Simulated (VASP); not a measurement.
**A VASP 6.6.1 single-point calculation on KH**

INCAR

```
NSW = 0
ISIF = 2
ISMEAR = -1
PREC = Accurate
MAGMOM = 1 1
LASPH = .TRUE.
IBRION = -1
NBANDS = 12
GGA = PE
EDIFF = 1E-7
ENCUT = 520
LCHARG = .FALSE.
LREAL = .FALSE.
LWAVE = .FALSE.
SIGMA = 0.02
NELMDL = -12
ISPIN = 2
NELM = 120
```

KPOINTS

```
KPOINTS created by Atomic Simulation Environment
0
Gamma
6 6 6
0 0 0
```

POSCAR

```
K  H
 1.0000000000000000
    -0.1191000000000000    3.0638000000000001    3.1633000000000000
     3.0708000000000002   -0.1117000000000000    3.1558999999999999
     3.0148000000000001    3.0004000000000000   -0.0557000000000000
 K   H
   1   1
Cartesian
  5.9457571500000004  5.8706438299999997  6.1541123700000000
  1.3987593400000000  1.5447121100000001  1.6094049500000001
```

The recommended PBE PAW datasets give the neutral cell 10 valence electrons.

Command

```
mpirun -np 1 vasp_std
```

**Question.** Predict the outcome of this run.

**Answer.** It converged. Results: pressure -0.2 GPa; largest force 0.20 eV/Å; magnetic moment of the cell 0.00 μB.

OSZICAR

```
N       E                     dE             d eps       ncg     rms          rms(c)
DAV:   1     0.447208155477E+02    0.44721E+02   -0.42893E+03  5384   0.695E+02
DAV:   2    -0.529861195137E+00   -0.45251E+02   -0.44189E+02  6276   0.184E+02
DAV:   3    -0.261602111028E+01   -0.20862E+01   -0.20790E+01  9536   0.284E+01
DAV:   4    -0.264593922770E+01   -0.29918E-01   -0.29904E-01  6828   0.325E+00
DAV:   5    -0.264641893392E+01   -0.47971E-03   -0.47969E-03  8188   0.283E-01
DAV:   6    -0.264642217985E+01   -0.32459E-05   -0.32459E-05  6932   0.270E-02
DAV:   7    -0.264642223371E+01   -0.53866E-07   -0.53857E-07  8292   0.227E-03
DAV:   8    -0.264642223408E+01   -0.37289E-09   -0.37822E-09  5052   0.235E-04
DAV:   9    -0.264642223413E+01   -0.44224E-10   -0.32212E-10  5148   0.704E-05
DAV:  10    -0.264642223414E+01   -0.70486E-11   -0.10553E-10  4540   0.367E-05
...
DAV:  17    -0.467305178595E+01   -0.20140E-03   -0.23913E-02  6700   0.449E-01    0.556E-01
DAV:  18    -0.467999155829E+01   -0.69398E-02   -0.12673E-02  5772   0.427E-01    0.165E-01
DAV:  19    -0.468056803630E+01   -0.57648E-03   -0.11161E-03  6936   0.156E-01    0.101E-01
DAV:  20    -0.468093550510E+01   -0.36747E-03   -0.53919E-04  6308   0.996E-02    0.336E-02
DAV:  21    -0.468103984096E+01   -0.10434E-03   -0.18424E-04  6736   0.501E-02    0.134E-02
DAV:  22    -0.468104950595E+01   -0.96650E-05   -0.25365E-05  6376   0.198E-02    0.535E-03
DAV:  23    -0.468105301893E+01   -0.35130E-05   -0.40682E-06  6480   0.104E-02    0.365E-03
DAV:  24    -0.468105366100E+01   -0.64207E-06   -0.12667E-06  6500   0.522E-03    0.714E-04
DAV:  25    -0.468105374925E+01   -0.88252E-07   -0.19171E-07  6832   0.212E-03
   1 F= -.46810537E+01 E0= -.46810537E+01  d E =-.132363E-11  mag=     0.0000
```

On sound settings PBE gives a gap of 3.44 eV on its mesh and a pressure of -0.2 GPa for the intended cell.

Time and hardware: the VASP run behind this (2 atoms in its input) took 92 s (wall time) on one MPI rank of Intel Xeon 6975P-C. The host was shared with other jobs.
